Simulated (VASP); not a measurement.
Level of theory: RPBE GGA, VASP's PBE PAW potentials (set 64) (plane waves; VASP).

VASP input:

File POSCAR:
```
Bi atom
1
   12.0000000000     0.0000000000     0.0000000000
    0.0000000000    12.5000000000     0.0000000000
    0.0000000000     0.0000000000    13.0000000000
Bi
1
Direct
  0.0000000000   0.0000000000   0.0000000000
```

KPOINTS:
```
Automatic mesh
0
G
 1 1 1
```

**INCAR**
```
# general
SYSTEM  = Bi atom
PREC    = Normal
ENCUT   = 520
LREAL   = .FALSE.
LASPH   = .TRUE.
ISYM    = 0

# electronic loop
EDIFF   = 1E-6
NELM    = 200
ALGO    = All
LMAXMIX = 4

# smearing
ISMEAR  = 0
SIGMA   = 0.01

# functional
GGA     = RP

# spin
ISPIN   = 2
MAGMOM  = 3
NUPDOWN = 3

# output
LWAVE   = .FALSE.
LCHARG  = .FALSE.
LORBIT  = 10
```

POTCAR, in this order: Bi_d (PBE.64 set). Program: vasp_gam. Read from the step before: WAVECAR.

Output

OUTCAR:
```
 ion  position               nearest neighbor table
   1  0.000  0.000  0.000-
 Subroutine IBZKPT returns following result:
 Found      1 irreducible k-points:

 Following reciprocal coordinates:
            Coordinates               Weight
  0.000000  0.000000  0.000000      1.000000
   k-points           NKPTS =      1   k-points in BZ     NKDIM =      1   number of bands    NBANDS=     13
   number of dos      NEDOS =    301   number of ions     NIONS =      1
   total plane-waves  NPLWV = 392000
   dimension x,y,z NGX =    70 NGY =   70 NGZ =   80
   dimension x,y,z NGXF=   140 NGYF=  140 NGZF=  160
   ions per type =               1
   PREC   = normal    normal or accurate (medium, high low for compatibility)
   ISTART =      1    job   : 0-new  1-cont  2-samecut
   ICHARG =      0    charge: 1-file 2-atom 10-const
   ISPIN  =      2    spin polarized calculation?
   LNONCOLLINEAR =      F non collinear calculations
   LSORBIT =      F    spin-orbit coupling
   INIWAV =      1    electr: 0-lowe 1-rand  2-diag
   ENCUT  =  520.0 eV  38.22 Ry    6.18 a.u.  22.31 23.24 24.17*2*pi/ulx,y,z
   NELM   =    200;   NELMIN=  2; NELMDL=  0     # of ELM steps
   EDIFF  = 0.1E-05   stopping-criterion for ELM
   LREAL  =      F    real-space projection
...
```

### OSZICAR
```
       N       E                     dE             d eps       ncg     rms           ort
SDA:   1    -0.144663430978E+01   -0.14466E+01    0.00000E+00    13   0.988E-02   0.000E+00
CGA:   2    -0.144855432183E+01   -0.19200E-02   -0.19194E-02    13   0.382E-02  -0.118E-03
CGA:   3    -0.144918530743E+01   -0.63099E-03   -0.63202E-03    13   0.731E-03   0.355E-04
CGA:   4    -0.144937018110E+01   -0.18487E-03   -0.18481E-03    13   0.199E-03   0.170E-05
CGA:   5    -0.144942584849E+01   -0.55667E-04   -0.56552E-04    13   0.920E-04  -0.108E-04
CGA:   6    -0.144945024997E+01   -0.24401E-04   -0.24294E-04    13   0.312E-04   0.151E-05
CGA:   7    -0.144945974543E+01   -0.94955E-05   -0.10119E-04    13   0.160E-04  -0.608E-05
CGA:   8    -0.144946349899E+01   -0.37536E-05   -0.38926E-05    13   0.526E-05  -0.184E-05
SDA:   9    -0.144946498301E+01   -0.14840E-05   -0.17716E-05    13   0.250E-05  -0.197E-05
CGA:  10    -0.144946553499E+01   -0.55199E-06   -0.55869E-06    13   0.382E-06   0.249E-06
   1 F= -.14494655E+01 E0= -.14494655E+01  d E =-.114693E-15  mag=     3.0000
```

OUTCAR:
```
------------------------ aborting loop because EDIFF is reached ----------------------------------------
  FORCE on cell =-STRESS in cart. coord.  units (eV):
  Direction    XX          YY          ZZ          XY          YZ          ZX
  --------------------------------------------------------------------------------------
  Total       -0.0113625     -0.0169010     -0.0151808     -0.0000000     -0.0000001     -0.0000000
  in kB       -0.0093358     -0.0138864     -0.0124730     -0.0000000     -0.0000001     -0.0000000
  external PRESSURE =      -0.0118984 kB  Pullay stress =       0.0000000 kB
  volume of cell :     1950.00
      direct lattice vectors                 reciprocal lattice vectors
    12.000000000  0.000000000  0.000000000     0.083333333  0.000000000  0.000000000
     0.000000000 12.500000000  0.000000000     0.000000000  0.080000000  0.000000000
     0.000000000  0.000000000 13.000000000     0.000000000  0.000000000  0.076923077
 POSITION                                       TOTAL-FORCE (eV/Angst)
 -----------------------------------------------------------------------------------
      0.00000      0.00000      0.00000        -0.000000      0.000000     -0.000000
 -----------------------------------------------------------------------------------
    total drift:                               -0.000000      0.000000     -0.000000
  FREE ENERGIE OF THE ION-ELECTRON SYSTEM (eV)
  ---------------------------------------------------
  free  energy   TOTEN  =        -1.4494655350 eV

  energy  without entropy=       -1.4494655350  energy(sigma->0) =       -1.44946553

 total charge

# of ion       s       p       d       tot
------------------------------------------
    1        1.537   1.291   9.880  12.707

 magnetization (x)

# of ion       s       p       d       tot
------------------------------------------
    1        0.004   1.291  -0.003   1.291
```
(Selected blocks of OUTCAR.)

The atom is in its high-spin state with a half-filled p shell (three unpaired electrons). Spin–orbit coupling, which is strong in Bi, is left out.

The cell is a free atom in a box.
